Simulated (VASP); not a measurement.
Computed with LDA (Ceperley-Alder, Perdew-Zunger), VASP's LDA PAW potentials (set 64) (plane waves; VASP).

A VASP calculation is set up with these files.

File POSCAR:
```
HfS2
1
    1.7115476372    -2.9644868805    -0.0000000000
    1.7115476372     2.9644868805     0.0000000000
   -0.0000000000     0.0000000000     5.2583818476
Hf S
1 2
Direct
  1.0000000000   1.0000000000   1.0000000000
  0.3333330000   0.6666670000   0.2805973705
  0.6666670000   0.3333330000   0.7194026295
```

INCAR:
```
! general
SYSTEM  = HfS2
PREC    = Accurate
ENCUT   = 500
LREAL   = F   ! projection in real space or not
LASPH   = T

! electronic loop
EDIFF   = 1E-6
NELM    = 100   ! most electronic steps
ALGO    = Normal   ! blocked Davidson
LMAXMIX = 6   ! l cut-off of mixed one-centre charges

! smearing
ISMEAR  = 1   ! Methfessel-Paxton
SIGMA   = 0.1

! ions
IBRION  = 2   ! conjugate gradients
NSW     = 40   ! most ionic steps
ISIF    = 3   ! ions, shape and volume
EDIFFG  = -0.02
PSTRESS = 200

! output
LWAVE   = F
LCHARG  = F
```

File KPOINTS:
```
K-points
0
gamma
 10 10 6
```

POTCAR, in this order: Hf_pv S (LDA.64 set). Program: vasp_std.

Output

### OSZICAR
```
       N       E                     dE             d eps       ncg     rms          rms(c)
DAV:   1     0.886365309054E+02    0.88637E+02   -0.11181E+04  2160   0.130E+03
DAV:   2    -0.213798485760E+02   -0.11002E+03   -0.10786E+03  2797   0.264E+02
DAV:   3    -0.260134176004E+02   -0.46336E+01   -0.46218E+01  2986   0.479E+01
DAV:   4    -0.260564487985E+02   -0.43031E-01   -0.43023E-01  2860   0.554E+00
DAV:   5    -0.260572245624E+02   -0.77576E-03   -0.77568E-03  3044   0.670E-01    0.624E+01
DAV:   6    -0.247857593500E+02    0.12715E+01   -0.42410E+00  2664   0.105E+01    0.431E+01
DAV:   7    -0.247122569015E+02    0.73502E-01   -0.15720E+00  2958   0.794E+00    0.372E+00
DAV:   8    -0.246589869304E+02    0.53270E-01   -0.24863E-01  2643   0.335E+00    0.200E+00
DAV:   9    -0.246537165600E+02    0.52704E-02   -0.41734E-02  2930   0.125E+00    0.498E-01
DAV:  10    -0.246538729241E+02   -0.15636E-03   -0.25117E-03  2755   0.342E-01    0.255E-01
DAV:  11    -0.246539156721E+02   -0.42748E-04   -0.39059E-04  2993   0.131E-01    0.249E-01
DAV:  12    -0.246538699691E+02    0.45703E-04   -0.19401E-04  2839   0.867E-02    0.336E-02
DAV:  13    -0.246538707231E+02   -0.75400E-06   -0.11435E-05  2993   0.238E-02    0.149E-02
DAV:  14    -0.246538707162E+02    0.68992E-08   -0.56514E-07  1941   0.478E-03
   1 F= -.17992861E+02 E0= -.17992935E+02  d E =-.179929E+02
       N       E                     dE             d eps       ncg     rms          rms(c)
DAV:   1    -0.253491464141E+02   -0.69528E+00   -0.54170E+01  2328   0.592E+01    0.259E+01
DAV:   2    -0.238536641197E+02    0.14955E+01   -0.30179E+00  2475   0.125E+01    0.898E+00
DAV:   3    -0.233678371027E+02    0.48583E+00   -0.10287E+00  2482   0.781E+00    0.582E+00
DAV:   4    -0.233498903194E+02    0.17947E-01   -0.49461E-02  3000   0.179E+00    0.580E+00
DAV:   5    -0.233435556665E+02    0.63347E-02   -0.72294E-03  2650   0.503E-01    0.175E+00
DAV:   6    -0.233387616127E+02    0.47941E-02   -0.10337E-02  2762   0.811E-01    0.113E+00
DAV:   7    -0.233387661566E+02   -0.45439E-05   -0.53052E-04  2678   0.187E-01    0.617E-01
DAV:   8    -0.233387139998E+02    0.52157E-04   -0.30335E-04  2729   0.126E-01    0.176E-01
DAV:   9    -0.233387100907E+02    0.39090E-05   -0.32335E-05  2762   0.420E-02    0.208E-02
DAV:  10    -0.233387100157E+02    0.75004E-07   -0.62188E-07  1894   0.555E-03
   2 F= -.17696888E+02 E0= -.17697019E+02  d E =0.295973E+00
       N       E                     dE             d eps       ncg     rms          rms(c)
DAV:   1    -0.252476574199E+02   -0.19089E+01   -0.22990E+01  2468   0.381E+01    0.184E+01
DAV:   2    -0.246281620219E+02    0.61950E+00   -0.14818E+00  2377   0.854E+00    0.582E+00
DAV:   3    -0.244154586043E+02    0.21270E+00   -0.38907E-01  2524   0.462E+00    0.360E+00
DAV:   4    -0.243983908314E+02    0.17068E-01   -0.49765E-02  2944   0.170E+00    0.309E+00
DAV:   5    -0.243981261806E+02    0.26465E-03   -0.10162E-03  2615   0.237E-01    0.285E+00
DAV:   6    -0.243966074214E+02    0.15188E-02   -0.40860E-03  2734   0.351E-01    0.469E-01
DAV:   7    -0.243965818711E+02    0.25550E-04   -0.38251E-04  2734   0.121E-01    0.527E-01
DAV:   8    -0.243965822285E+02   -0.35737E-06   -0.66000E-06  2888   0.177E-02
   3 F= -.18088977E+02 E0= -.18088985E+02  d E =-.961160E-01
       N       E                     dE             d eps       ncg     rms          rms(c)
DAV:   1    -0.243846633458E+02    0.11919E-01   -0.73313E-03  2447   0.677E-01    0.682E-01
DAV:   2    -0.243844435293E+02    0.21982E-03   -0.66208E-04  2531   0.161E-01    0.301E-01
DAV:   3    -0.243843739814E+02    0.69548E-04   -0.19076E-04  2538   0.101E-01    0.129E-01
DAV:   4    -0.243843726641E+02    0.13173E-05   -0.23794E-05  2979   0.361E-02    0.595E-02
DAV:   5    -0.243843722289E+02    0.43515E-06   -0.42603E-06  2447   0.131E-02
   4 F= -.18089107E+02 E0= -.18089118E+02  d E =-.962459E-01
       N       E                     dE             d eps       ncg     rms          rms(c)
DAV:   1    -0.243304418164E+02    0.53931E-01   -0.31320E+00  2167   0.109E+01    0.117E+00
DAV:   2    -0.243262872807E+02    0.41545E-02   -0.15364E-01  2951   0.271E+00    0.140E+00
DAV:   3    -0.243230185563E+02    0.32687E-02   -0.31251E-03  2601   0.454E-01    0.850E-01
DAV:   4    -0.243199070624E+02    0.31115E-02   -0.67340E-03  2734   0.591E-01    0.221E-01
DAV:   5    -0.243197905594E+02    0.11650E-03   -0.50571E-04  2979   0.181E-01    0.144E-01
DAV:   6    -0.243197777153E+02    0.12844E-04   -0.40592E-05  2958   0.460E-02    0.610E-02
DAV:   7    -0.243197754072E+02    0.23082E-05   -0.12945E-05  2805   0.214E-02    0.123E-02
DAV:   8    -0.243197749638E+02    0.44341E-06   -0.14940E-06  1731   0.799E-03
   5 F= -.18130271E+02 E0= -.18130367E+02  d E =-.411640E-01
       N       E                     dE             d eps       ncg     rms          rms(c)
DAV:   1    -0.242548713362E+02    0.64904E-01   -0.19167E+00  2174   0.853E+00    0.934E-01
DAV:   2    -0.242524295640E+02    0.24418E-02   -0.95617E-02  2965   0.213E+00    0.115E+00
DAV:   3    -0.242504454895E+02    0.19841E-02   -0.18565E-03  2566   0.351E-01    0.723E-01
DAV:   4    -0.242484443930E+02    0.20011E-02   -0.44189E-03  2741   0.478E-01    0.184E-01
DAV:   5    -0.242483786184E+02    0.65775E-04   -0.31605E-04  3015   0.144E-01    0.115E-01
DAV:   6    -0.242483711381E+02    0.74803E-05   -0.23257E-05  2936   0.345E-02    0.440E-02
DAV:   7    -0.242483694216E+02    0.17165E-05   -0.88321E-06  2769   0.179E-02    0.108E-02
DAV:   8    -0.242483691868E+02    0.23488E-06   -0.76166E-07  1507   0.600E-03
   6 F= -.18140779E+02 E0= -.18140854E+02  d E =-.516718E-01
       N       E                     dE             d eps       ncg     rms          rms(c)
DAV:   1    -0.242446795971E+02    0.36898E-02   -0.39182E-03  2167   0.387E-01    0.426E-02
DAV:   2    -0.242446740589E+02    0.55382E-05   -0.19592E-04  2958   0.966E-02    0.535E-02
DAV:   3    -0.242446698867E+02    0.41722E-05   -0.38159E-06  2495   0.159E-02    0.343E-02
DAV:   4    -0.242446655255E+02    0.43611E-05   -0.96760E-06  2755   0.223E-02    0.863E-03
DAV:   5    -0.242446653673E+02    0.15826E-06   -0.63235E-07  1227   0.679E-03
   7 F= -.18140791E+02 E0= -.18140871E+02  d E =-.516840E-01
       N       E                     dE             d eps       ncg     rms          rms(c)
DAV:   1    -0.242608547690E+02   -0.16189E-01   -0.14146E-02  2412   0.921E-01    0.427E-01
DAV:   2    -0.242604751793E+02    0.37959E-03   -0.11104E-03  2573   0.216E-01    0.120E-01
DAV:   3    -0.242603611285E+02    0.11405E-03   -0.21507E-04  2608   0.109E-01    0.742E-02
DAV:   4    -0.242603467370E+02    0.14391E-04   -0.40174E-05  2923   0.485E-02    0.663E-02
DAV:   5    -0.242603468247E+02   -0.87691E-07   -0.75356E-07  1528   0.701E-03
   8 F= -.18140733E+02 E0= -.18140798E+02  d E =0.576319E-04
       N       E                     dE             d eps       ncg     rms          rms(c)
DAV:   1    -0.242502515346E+02    0.10095E-01   -0.61035E-03  2405   0.605E-01    0.243E-01
DAV:   2    -0.242501021639E+02    0.14937E-03   -0.44926E-04  2594   0.139E-01    0.715E-02
DAV:   3    -0.242500578794E+02    0.44285E-04   -0.78376E-05  2608   0.660E-02    0.354E-02
DAV:   4    -0.242500510593E+02    0.68201E-05   -0.18025E-05  2888   0.324E-02    0.344E-02
DAV:   5    -0.242500510511E+02    0.82368E-08   -0.34603E-07  1199   0.478E-03
   9 F= -.18140818E+02 E0= -.18140893E+02  d E =-.273654E-04
```

OUTCAR:
```
------------------------ aborting loop because EDIFF is reached ----------------------------------------
  FORCE on cell =-STRESS in cart. coord.  units (eV):
  Direction    XX          YY          ZZ          XY          YZ          ZX
  --------------------------------------------------------------------------------------
  Total        6.1096102      6.1096066      6.0810068      0.0000000      0.0000000      0.0000000
  in kB      200.0123614    200.0122439    199.0759610      0.0000000      0.0000000      0.0000000
  external PRESSURE =      -0.2998112 kB  Pullay stress =     200.0000000 kB
  volume of cell :       48.94
      direct lattice vectors                 reciprocal lattice vectors
     1.660257229 -2.875649030  0.000000000     0.301158153 -0.173873792 -0.000000000
     1.660257229  2.875649030 -0.000000000     0.301158153  0.173873792 -0.000000000
     0.000000000 -0.000000000  5.125379081     0.000000000  0.000000000  0.195107520
  FREE ENERGIE OF THE ION-ELECTRON SYSTEM (eV)
  ---------------------------------------------------
  free  energy   TOTEN  =       -24.2500510511 eV

  energy  without entropy=      -24.2502756484  energy(sigma->0) =      -24.25012592
  enthalpy is  TOTEN    =       -18.1408184515 eV   P V=        6.1092325996

 reached required accuracy - stopping structural energy minimisation
```
(Selected blocks of OUTCAR.)

File CONTCAR:
```
HfS2
   1.00000000000000
     1.6602572289673663   -2.8756490295335886    0.0000000000000000
     1.6602572289673663    2.8756490295335886   -0.0000000000000000
     0.0000000000000000   -0.0000000000000000    5.1253790813139970
  Hf              S
     1     2
Direct
     0.0000000000000000    1.0000000000000000    0.0000000000000000
     0.3333330000000032    0.6666669999999968    0.2925989196404457
     0.6666669999999968    0.3333330000000032    0.7074010803595541
```

Energy and stress use the plane-wave basis of the starting cell.

The compound is HfS2 in the 1T layered structure. This run relaxes it under an external pressure of 20 GPa. Symmetry was kept, so distortions that lower it aren't found.
